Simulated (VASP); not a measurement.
VASP runs on MnSb (space group P6_3/mmc) share one base input (PBE GGA, plane waves, VASP's PBE PAW potentials (set 64)) and change the settings named in each case.

POSCAR:
```
MnSb
1
    3.8859590000     0.0000000000     0.0000000000
   -1.9429800000     3.3653400000     0.0000000000
    0.0000000000     0.0000000000    13.1097740000
Mn Sb
4 4
Direct
  0.3333330000   0.6666670000   0.1250000000
  0.6666670000   0.3333330000   0.6250000000
  0.6666670000   0.3333330000   0.8750000000
  0.3333330000   0.6666670000   0.3750000000
  0.0000000000   0.0000000000   0.0000000000
  0.0000000000   0.0000000000   0.5000000000
  0.3333330000   0.6666670000   0.7500000000
  0.6666670000   0.3333330000   0.2500000000
```

### KPOINTS
```
kpoints
0
gamma
 4 4 1
0.5 0.5 0.5
```

**INCAR**
```
SYSTEM  =  MnSb
PREC  =  Accurate; ENCUT  =  300; LREAL  =  .False.
LASPH  =  .True.
EDIFF  =  1E-6; NELM  =  100; ALGO  =  Normal
LMAXMIX  =  4
ISMEAR  =  1; SIGMA  =  0.136
GGA  =  PE
MAGMOM  =  4.0 4.0 4.0 4.0 0.0 0.0 0.0 0.0
ISPIN  =  2
ISIF  =  2
LWAVE  =  .False.; LCHARG  =  .False.; LORBIT  =  11
```

POTCAR, in this order: Mn_pv Sb (PBE.64 set). Program: vasp_std.

```
change                                                                E(σ→0) (eV/atom)  pressure (GPa)  largest force (eV/Å)  moment (μB)  −TS (eV)
--------------------------------------------------------------------  ----------------  --------------  --------------------  -----------  --------
base run                                                                       -6.4657           -0.33                 0.201        14.81   -0.0163
ISYM = 0                                                                       -6.4657           -0.30                 0.201        14.81   -0.0163
ENCUT = 525                                                                    -6.4632           -0.10                 0.200        14.79   -0.0167
KPOINTS 1×1×1 Γ-centred mesh shifted by (0.5, 0.5, 0.5)                        -6.7708           -0.44                 0.519        16.08    0.0296
KPOINTS 8×8×2 Γ-centred mesh shifted by (0.5, 0.5, 0.5)                        -6.4643           -0.46                 0.244        14.68   -0.0002
SIGMA = 0.3, KPOINTS 3×3×1 Γ-centred mesh shifted by (0.5, 0.5, 0.5)           -6.4494           -1.48                 0.210        14.10   -0.0429
EDIFF = 1E-05                                                                  -6.4657           -0.29                 0.201        14.81   -0.0163
GGA = PS, IVDW = 10 (refused)                                                        -               -                     -            -         -
GGA = PS                                                                       -6.9423           -4.16                 0.212        14.75   -0.0175
```
 Energies of different potentials or functionals have different zeros.  The moments were started parallel, and other spin orders were not tried in this run. Unless said otherwise, spin-orbit coupling is left out, though it shifts the bands of the heavy elements here. The base run's pressure lies -0.23 GPa from that at 525 eV (Pulay error).

Left out are runs that ran out of time, are held back, or changed the cell or the kind of run, fixed moments of cells without a moment, rows past the twelfth, gaps on odd meshes, pressures of charged cells and columns that move by less than the noise.

The structure was generated: MnSb was put into an ordered model structure, which need not be its known phase. The cell was not relaxed at this level, forces remain on its atoms, its lattice was scaled by up to 2.5 %.
